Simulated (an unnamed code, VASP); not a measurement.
# Cross-check of Zr2WSe2N2 (ZrN/WSe2/ZrN) between VASP and the unnamed code, part 2 of 2

One calculation is typed for both programs; each brings its own data sets and cutoff. How far apart do they land?

VASP 6.6.1 and the unnamed code.

So far: Set-up; VASP: single point, PBE.

## 3. The unnamed code: single point, PBE

Level of this step: the unnamed code beside VASP: Kohn-Sham DFT, plane waves, PBE (unnamed code).

The unnamed code runs on its default PAW (the set named soft_2) files.

The same cell, functional, mesh and smearing now go to the unnamed code, which takes its cutoff from its data sets.

Input file input.yaml:

```yaml
crystal:
  lattice:
    - [3.3, 0.0, 0.0]
    - [-1.65, 2.8578838325, 0.0]
    - [0.0, 0.0, 39.5463160094]
  atoms:
    - { symbol: Zr, position: [0.33333333, 0.66666667, 0.1940439683] }
    - { symbol: Zr, position: [0.0, 0.0, 0.2634243386] }
    - { symbol: Zr, position: [0.0, 0.0, 0.7362539827] }
    - { symbol: Zr, position: [0.66666667, 0.33333333, 0.8055962866] }
    - { symbol: "N", position: [0.66666667, 0.33333333, 0.2200236671] }
    - { symbol: "N", position: [0.33333333, 0.66666667, 0.2824482473] }
    - { symbol: "N", position: [0.66666667, 0.33333333, 0.7171480567] }
    - { symbol: "N", position: [0.33333333, 0.66666667, 0.7795684094] }
    - { symbol: Se, position: [0.66666667, 0.33333333, 0.3665311725] }
    - { symbol: Se, position: [0.66666667, 0.33333333, 0.4516240229] }
    - { symbol: Se, position: [0.33333333, 0.66666667, 0.5488805253] }
    - { symbol: Se, position: [0.33333333, 0.66666667, 0.6339599479] }
    - { symbol: W, position: [0.33333333, 0.66666667, 0.4090702377] }
    - { symbol: W, position: [0.0, 0.0, 0.5914271372] }
hamiltonian:
  xc: pbe
  pseudopotentials: { kind: paw }
kpoints:
  mp_grid: { grid: [9, 9, 1] }
scf:
  occupations: { method: fermi_dirac, width: 0.1 }
  n_extra_bands: 7
efield:
  axis: 3
  dipole_correction: true
  ramp_width: 0.04
output:
  forces: true
  eigenvalues: true
  write_density: true
  write_potential: true
  elf: true
  volumetric_format: npy
```

Started as:

```sh
> dft run input.yaml --threads 4 --pin off --max-ram 9216MiB --backend cpu --events-out ev --progress --plain --runs-dir out
```

Numbers of over 12 decimals in the logs are rounded to 6 here.

What it wrote:

```text
scf.n_extra_bands = 7 over 80 filled bands (N_el = 160.0): the run solves 87 bands
Engine: dft, aarch64-unknown-linux-gnu
Pseudopotentials: kind: paw
Pseudopotential: Zr, paw, valence charge 12, recommended cutoff 420 eV (normal), Zr.paw
Pseudopotential: N, paw, valence charge 5, recommended cutoff 420 eV (normal), N.paw
Pseudopotential: Se, paw, valence charge 16, recommended cutoff 420 eV (normal), Se.paw
Pseudopotential: W, paw, valence charge 14, recommended cutoff 420 eV (normal), W.paw
Functional definition: PBE
  parameter kappa = 0.804
  parameter beta = 0.066725
  exchange = pbe_x(kappa = kappa, mu = beta*pi^2/3)
  correlation = pbe_c(beta = beta)
Crystal: 14 atoms, lattice volume = 372.962 Å³
Basis set: ecut = 420 eV, 7429 PW (Γ), exchange–correlation on 48×48×540 points (8 copies of the dense FFT grid, shifted against one another)
Bands: 87, of which v1, the nominal top of the filled ones, is band 80 counted from 1 (79 counted from 0)
Symmetry: 6 space group operations
Space group: P3m1 (ITA 156), of the structure as read, at distance tolerance 7.2e-5 Å
k-points: 12 of 81 (time reversal used)
Non-local potential: Zr, projectors of the file, l = 0: 3, l = 1: 2, l = 2: 2, l = 3: 2
Non-local potential: N, projectors of the file, l = 0: 2, l = 1: 2, l = 2: 1
Non-local potential: Se, projectors of the file, l = 0: 2, l = 1: 2, l = 2: 3, l = 3: 1
Non-local potential: W, projectors of the file, l = 0: 3, l = 1: 2, l = 2: 2, l = 3: 1
PAW form: soft (Blöchl's): semilocal exchange-correlation on the pseudo side does not see the compensation charge
PAW one-centre angular grid: Zr, 590 points (default); XC on 64 Gauss nodes
PAW one-centre angular grid: N, 110 points (default); XC on 64 Gauss nodes
PAW one-centre angular grid: Se, 590 points (default); XC on 64 Gauss nodes
PAW one-centre angular grid: W, 590 points (default); XC on 64 Gauss nodes
Initial density: superposition of atomic densities (neutral atoms: chi_scale 0, normalization atom), corrected by the library's trained network
Initial wavefunctions: pseudopotential atomic-orbital guess
Functional: x = pbe(κ = 0.804, μ = 0.219515), c = pbe(β = 0.066725)
SCF iter   1: F=—  HF=-60927.776489 eV  |F-HF|=—  |Δ(HF+E_count)|=         —  Δρ=5.54e-3  dr2=7.19e-1  ethr=1.77e-3  p=-0.001 e·Å  D=-3.17e-4 V/Å  ΔV_dip=0.01 eV  dr2_dipole=6.51e-2  V_vac-E_F(+/−)=4.61/4.59 eV  ⟨swp⟩=6.8  Hψ=3945  notcnv=0
efield: sawtooth ramp at fractional position 0.9798 (placed from the atoms, in the widest stretch of the axis that holds none; the zero of the levels goes with the place), width 0.0400; the density the first Hamiltonian is built on has a dipole p = -0.001 e·Å; the dipole correction subtracts the counter field D = -3.17e-4 V/Å, which shifts the + side's vacuum level by +0.01 eV against the − side's; the planar-averaged density in the ramp window peaks in size at 4.1e-5 e/Å³
preconditioner: auto → LDOS  [metal: Δε(μ)=0.156 eV  Ē_g=7.011 eV  σ=0.100 eV  W_gap=0.36  n_scr=94 (ndim 8)  ℏωp=16.3 eV  f_vac=0.319  D(μ)=4.82/eV (n_scr^D=18)  β→1.0]
SCF iter   2: F=—  HF=-60929.855363 eV  |F-HF|=—  |Δ(HF+E_count)|=    2.08e0  Δρ=3.43e-2  dr2=3.45e2  ethr=4.49e-4  p=-0.000 e·Å  D=-1.37e-5 V/Å  ΔV_dip=0.00 eV  dr2_dipole=3.88e-2  V_vac-E_F(+/−)=4.14/4.14 eV  ⟨swp⟩=3.1  Hψ=1835  notcnv=0  recentre
SCF iter   3: F=—  HF=-60927.759599 eV  |F-HF|=—  |Δ(HF+E_count)|=    2.10e0  Δρ=5.06e-3  dr2=6.34e-1  ethr=4.49e-4  p=-0.001 e·Å  D=-2.64e-4 V/Å  ΔV_dip=0.01 eV  dr2_dipole=5.43e-2  V_vac-E_F(+/−)=4.61/4.60 eV  ⟨swp⟩=2.8  Hψ=1719  notcnv=0
SCF iter   4: F=—  HF=-60927.744906 eV  |F-HF|=—  |Δ(HF+E_count)|=   1.47e-2  Δρ=4.54e-3  dr2=5.07e-1  ethr=3.96e-4  p=-0.000 e·Å  D=-2.18e-4 V/Å  ΔV_dip=0.01 eV  dr2_dipole=4.09e-2  V_vac-E_F(+/−)=4.61/4.61 eV  ⟨swp⟩=1.1  Hψ=1285  notcnv=0
SCF iter   5: F=—  HF=-60927.725095 eV  |F-HF|=—  |Δ(HF+E_count)|=   1.98e-2  Δρ=3.81e-3  dr2=3.06e-1  ethr=3.17e-4  p=-0.000 e·Å  D=-1.52e-4 V/Å  ΔV_dip=0.01 eV  dr2_dipole=2.20e-2  V_vac-E_F(+/−)=4.63/4.62 eV  ⟨swp⟩=1.1  Hψ=1045  notcnv=0
SCF iter   6: F=—  HF=-60927.690456 eV  |F-HF|=—  |Δ(HF+E_count)|=   3.46e-2  Δρ=1.41e-3  dr2=2.20e-2  ethr=1.91e-4  p=0.000 e·Å  D=9.87e-5 V/Å  ΔV_dip=-0.00 eV  dr2_dipole=5.37e-3  V_vac-E_F(+/−)=4.65/4.66 eV  ⟨swp⟩=2.2  Hψ=1878  notcnv=0
SCF iter   7: F=—  HF=-60927.688573 eV  |F-HF|=—  |Δ(HF+E_count)|=   1.88e-3  Δρ=5.84e-4  dr2=1.48e-2  ethr=1.38e-5  p=0.000 e·Å  D=2.59e-5 V/Å  ΔV_dip=-0.00 eV  dr2_dipole=6.05e-4  V_vac-E_F(+/−)=4.64/4.64 eV  ⟨swp⟩=2.0  Hψ=1612  notcnv=0
SCF iter   8: F=—  HF=-60927.688198 eV  |F-HF|=—  |Δ(HF+E_count)|=   3.75e-4  Δρ=5.84e-4  dr2=1.82e-2  ethr=9.25e-6  p=-0.000 e·Å  D=-1.81e-5 V/Å  ΔV_dip=0.00 eV  dr2_dipole=1.95e-3  V_vac-E_F(+/−)=4.63/4.63 eV  ⟨swp⟩=2.0  Hψ=1346  notcnv=0
SCF iter   9: F=—  HF=-60927.687314 eV  |F-HF|=—  |Δ(HF+E_count)|=   8.84e-4  Δρ=2.21e-4  dr2=5.28e-3  ethr=9.25e-6  p=-0.000 e·Å  D=-2.04e-5 V/Å  ΔV_dip=0.00 eV  dr2_dipole=1.64e-4  V_vac-E_F(+/−)=4.63/4.63 eV  ⟨swp⟩=2.0  Hψ=1300  notcnv=0
SCF iter  10: F=—  HF=-60927.687176 eV  |F-HF|=—  |Δ(HF+E_count)|=   1.38e-4  Δρ=1.70e-4  dr2=1.52e-3  ethr=3.30e-6  p=-0.000 e·Å  D=-5.41e-5 V/Å  ΔV_dip=0.00 eV  dr2_dipole=2.92e-5  V_vac-E_F(+/−)=4.63/4.63 eV  ⟨swp⟩=2.0  Hψ=1261  notcnv=0
SCF iter  11: F=—  HF=-60927.687111 eV  |F-HF|=—  |Δ(HF+E_count)|=   6.49e-5  Δρ=1.25e-4  dr2=6.34e-4  ethr=9.52e-7  p=-0.000 e·Å  D=-4.18e-5 V/Å  ΔV_dip=0.00 eV  dr2_dipole=1.56e-4  V_vac-E_F(+/−)=4.63/4.63 eV  ⟨swp⟩=2.0  Hψ=1311  notcnv=0
SCF iter  12: F=—  HF=-60927.687089 eV  |F-HF|=—  |Δ(HF+E_count)|=   2.22e-5  Δρ=5.73e-5  dr2=2.36e-4  ethr=3.96e-7  p=-0.000 e·Å  D=-2.93e-5 V/Å  ΔV_dip=0.00 eV  dr2_dipole=1.46e-6  V_vac-E_F(+/−)=4.63/4.63 eV  ⟨swp⟩=2.2  Hψ=1339  notcnv=0
SCF iter  13: F=—  HF=-60927.687076 eV  |F-HF|=—  |Δ(HF+E_count)|=   1.25e-5  Δρ=1.87e-5  dr2=5.91e-6  ethr=1.48e-7  p=-0.000 e·Å  D=-3.07e-5 V/Å  ΔV_dip=0.00 eV  dr2_dipole=1.20e-6  V_vac-E_F(+/−)=4.63/4.63 eV  ⟨swp⟩=2.0  Hψ=1378  notcnv=0
SCF iter  14: F=—  HF=-60927.686809 eV  |F-HF|=—  |Δ(HF+E_count)|=   2.67e-4  Δρ=1.65e-5  dr2=1.15e-5  ethr=3.69e-9  p=-0.000 e·Å  D=-2.96e-5 V/Å  ΔV_dip=0.00 eV  dr2_dipole=2.39e-8  V_vac-E_F(+/−)=4.63/4.63 eV  ⟨swp⟩=3.1  Hψ=1744  notcnv=0
SCF iter  15: F=—  HF=-60927.686809 eV  |F-HF|=—  |Δ(HF+E_count)|=   6.49e-7  Δρ=7.53e-6  dr2=1.76e-6  ethr=3.69e-9  p=-0.000 e·Å  D=-2.90e-5 V/Å  ΔV_dip=0.00 eV  dr2_dipole=5.19e-10  V_vac-E_F(+/−)=4.63/4.63 eV  ⟨swp⟩=2.0  Hψ=1298  notcnv=0
SCF iter  16: F=—  HF=-60927.686809 eV  |F-HF|=—  |Δ(HF+E_count)|=   7.80e-8  Δρ=3.95e-6  dr2=1.17e-7  ethr=1.10e-9  p=-0.000 e·Å  D=-2.85e-5 V/Å  ΔV_dip=0.00 eV  dr2_dipole=5.80e-10  V_vac-E_F(+/−)=4.63/4.63 eV  ⟨swp⟩=2.1  Hψ=1337  notcnv=0
SCF iter  17: F=—  HF=-60927.686809 eV  |F-HF|=—  |Δ(HF+E_count)|=   2.72e-8  Δρ=2.15e-6  dr2=1.02e-7  ethr=6.25e-11  p=-0.000 e·Å  D=-2.82e-5 V/Å  ΔV_dip=0.00 eV  dr2_dipole=1.63e-8  V_vac-E_F(+/−)=4.63/4.63 eV  ⟨swp⟩=14.6  Hψ=8536  notcnv=0
SCF iter  18: F=-60927.686809 eV  HF=-60927.686809 eV  |F-HF|=4.56e-9  |Δ(HF+E_count)|=   1.25e-9  Δρ=1.27e-6  dr2=1.35e-8  ethr=6.25e-11  p=-0.000 e·Å  D=-2.81e-5 V/Å  ΔV_dip=0.00 eV  dr2_dipole=6.51e-11  V_vac-E_F(+/−)=4.63/4.63 eV  ⟨swp⟩=9.8  Hψ=7105  notcnv=0
SCF 1 converged in 18 iterations: F = -60927.686809 eV  dr2 = 1.35e-8
  greatest PAW one-centre occupation: 1.000 electrons in one spin orbital (limit 2), on the Se atom at site 8 (counted from 0), in its partial waves of l = 2
WARN: The output density's exchange-correlation potential varies sharply where the density is thin. Do not read a vacuum level from v_tot or v_xc, or from such a field of the output density. On a cell that repeats whose density bears no net charge and no dipole along the vacuum's axis use v_es (v_loc + v_h of the components); under efield.dipole_correction with no amplitude use v_es + v_field, which holds any externa [...]
SCF converged after 18 iterations
Free energy (F): -60927.686809 eV
Harris-Foulkes:  -60927.686809 eV  (|F-HF|=4.56e-9)
Internal energy: -60927.469570 eV  (E = F + TS)
E sigma→0 (E₀):  -60927.578189 eV
Entropy (-TS):   -0.217239 eV (-15.517 meV/atom)
Fermi energy:    6.835369 eV
Dipole field:    D = -0.000020 V/Å  (p = -0.000041 e·Å, saw-weighted, corrected)
Work function:   Φ+ = 4.6319 eV   Φ− = 4.6311 eV
Levels:          The Fermi level and band energies are counted from a zero that moves with the ramp; work functions are not
--- Per-component energies (eV) ---
  E_band       = -3035.920677
  E_kinetic    = 3236.519660
  E_local      = -209746.563552  (includes V_loc(G=0)·N_el)
  E_nonlocal   = -1882.840623
  E_hartree    = 103535.838076
  E_xc         = -1841.707324
  E_vxc        = -1944.689036  (∫ρ·V_xc dr)
  E_paw        = -37093.343596  (= ΣΔE_a)
  E_vpaw       = 229.963691  (= ΣTr[D̂ρ^β])
  E_aug_tail   = -0.002058  (compensation charges beyond the density's cutoff)
  E_efield     = 0.000000  (sawtooth field / dipole correction)
  E_vefield    = 0.000031  (∫n·V_field dr)
  E_ewald      = 82864.629847
  E_smearing   = -0.217239  (= −TS)
  E_closure    = -0.000000  (closes the sum)
  Σ components = -60927.686809   (vs F -60927.686809, Δ=0.00e0)
--- Forces (eV/Å), atoms counted from 1 ---
  atom   1  Zr     0.00000000     0.00000000     0.02348106
  atom   2  Zr     0.00000000     0.00000000     0.01557301
  atom   3  Zr     0.00000000     0.00000000    -0.01227074
  atom   4  Zr     0.00000000     0.00000000    -0.02426416
  atom   5  N     -0.00000000     0.00000000    -0.02971593
  atom   6  N     -0.00000000     0.00000000    -0.05654609
  atom   7  N     -0.00000000     0.00000000     0.06016978
  atom   8  N     -0.00000000     0.00000000     0.03233412
  atom   9  Se     0.00000000     0.00000000    -0.04291070
  atom  10  Se    -0.00000000     0.00000000     0.04756247
  atom  11  Se     0.00000000     0.00000000    -0.05332180
  atom  12  Se     0.00000000     0.00000000     0.03405492
  atom  13  W      0.00000000     0.00000000     0.02597129
  atom  14  W      0.00000000     0.00000000    -0.02013455
  max |Σ_I F_I| component: 1.73e-5 eV/Å
--- Band table (eV; the first three rows and the last of 12) ---
  k-point 0: bands = [... 76 lower, 5.9074, 5.9138, 6.2417, 6.5422, 8.0003, 8.0003, 8.0016, 8.0016, ... 3 higher]
  k-point 1: bands = [... 76 lower, 6.1163, 6.1431, 6.2177, 6.4118, 7.6409, 7.6439, 7.9567, 7.9572, ... 3 higher]
  k-point 2: bands = [... 76 lower, 5.8348, 5.9017, 6.3534, 6.3543, 7.1884, 7.1944, 7.9910, 7.9941, ... 3 higher]
  k-point 11: bands = [... 76 lower, 6.2724, 6.2748, 6.6568, 6.6769, 6.9523, 6.9532, 8.2449, 8.2469, ... 3 higher]
```

Wall time 28 s (4 threads of Arm Neoverse V1, shared host); peak memory 1.2 GiB; 1.8 min of CPU time.

The column dr2 measures how far the density is from self-consistency, as an energy; F and HF (Harris–Foulkes) agree once it is small.

## 4. Comparison

Known differences besides the PAW data sets themselves: the data sets hold 160 valence electrons in the unnamed code (default PAW (the set named soft_2) files) and 104 in VASP; the cutoff is 420 eV in the unnamed code and 400 eV in VASP (PREC = Normal, projectors in real space); VASP leaves aspherical gradient terms in its spheres out (LASPH is not set), the unnamed code keeps them. Total energies have different zeros and are not compared.

Both answers:

| quantity | unnamed code | VASP | difference |
| --- | --- | --- | --- |
| work function, lower of the two faces (eV) | 4.63 | 4.60 | +0.04 |
| work function, higher of the two faces (eV) | 4.63 | 4.60 | +0.03 |

At this near-relaxed geometry the largest component of a force difference is 48 meV/Å.

## 5. Looking for the cause

The difference is large enough to ask for its cause, so further runs change the set-up of one program at a time, as the table lists.

| run | r.m.s. force difference (meV/Å) |
| --- | --- |
| as above | 20 |
| unnamed code's larger PAW set (cutoff 900 eV) | 21 |
| norm-conserving potentials (cutoff 1240 eV) | 21 |

Wall times of the further runs, in the table's order: the unnamed code 78 s and the unnamed code 1.8 min, on 4 threads of Arm Neoverse V1, shared host.

## 6. Results

```json
{
  "r.m.s. force difference (single point, PBE)": "20 meV/Å"
}
```

The r.m.s. force difference is 20 meV/Å (single point, PBE), beyond the 12 meV/Å picked in this series as the mark of a large difference. For single point, PBE: no further run halves the r.m.s. force difference; only the unnamed code's side was varied, and the unnamed code's runs with other potentials lie closer to each other than to VASP, which for this quantity points to VASP's side; this was not tested here. Differences of this kind measure data sets and numerical settings, not the functional's error against experiment.

[Lines on the potential files, build, host, timing and source positions are cut from VASP's logs without a mark.]

[Logs are printed without paths, hosts, clocks, repeated set-up lines and the standing remarks that a program may print on its own settings, such as how far it seeks lower states.]

[Hosts, paths, dates, database ids (printed as entryN), source tags and the programs' standing remarks are cut or masked in the printed files.]
